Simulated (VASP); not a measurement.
Consider the following.

```xyz
12
Lattice="2.7378 0.0000 0.0000 0.0000 3.8718 0.0000 0.0000 0.0000 31.5511" Properties=species:S:1:pos:R:3 pbc="T T T"
Ir     0.0000     0.0000     8.2466
Ir     1.3689     1.9359     9.6155
Ir     0.0000     0.0000    10.9844
Ir     1.3689     1.9359    12.3533
Ir     0.0000     0.0000    13.7222
Ir     1.3689     1.9359    15.0911
Ir     0.0000     0.0000    16.4600
Ir     1.3689     1.9359    17.8289
Ir     0.0000     0.0000    19.1978
Ir     1.3689     1.9359    20.5667
Ir     0.0000     0.0000    21.9356
Ir     1.3689     1.9359    23.3045
```

These are PBE GGA, VASP's PBE PAW potentials (set 64) (plane waves; VASP) values and carry that method's errors. Run with PREC = Normal, EDIFF = 1E-5, 400 eV cut-off, 10×7×1 Γ-centred mesh, first-order Methfessel-Paxton smearing of 0.10 eV, potentials Ir.

Question: The ions are relaxed. Which structure does the run end with?

Answer: 
```xyz
12
Lattice="2.7378 0.0000 0.0000 0.0000 3.8718 0.0000 0.0000 0.0000 31.5511" Properties=species:S:1:pos:R:3 pbc="T T T"
Ir     0.0000     0.0000     8.3662
Ir     1.3689     1.9359     9.5362
Ir     0.0000     0.0000    11.0030
Ir     1.3689     1.9359    12.3489
Ir     0.0000     0.0000    13.7065
Ir     1.3689     1.9359    15.0815
Ir     0.0000     0.0000    16.4696
Ir     1.3689     1.9359    17.8447
Ir     0.0000     0.0000    19.2022
Ir     1.3689     1.9359    20.5482
Ir     0.0000     0.0000    22.0149
Ir     1.3689     1.9359    23.1849
```

Question: How much energy does the relaxation gain?

Answer: The energy (σ→0) changes by -21.5 meV/atom, in 14 ionic steps.

```csv
step,E(σ→0) (eV),max force (eV/Å),pressure (GPa),volume (Å³)
1,-102.1263,1.478,-3.31,334.45
2,-102.3428,0.469,-2.34,334.45
3,-102.3596,0.458,-1.88,334.45
4,-102.3795,0.148,-1.77,334.45
5,-102.3817,0.134,-1.71,334.45
6,-102.3835,0.039,-1.61,334.45
7,-102.3836,0.052,-1.59,334.45
8,-102.3836,0.056,-1.60,334.45
9,-102.3836,0.053,-1.59,334.45
10,-102.3840,0.033,-1.54,334.45
11,-102.3842,0.048,-1.47,334.45
12,-102.3843,0.037,-1.50,334.45
13,-102.3844,0.032,-1.54,334.45
14,-102.3845,0.021,-1.49,334.45
```

The cell is a thin slab with vacuum, built from Ir (fcc): (110) face.
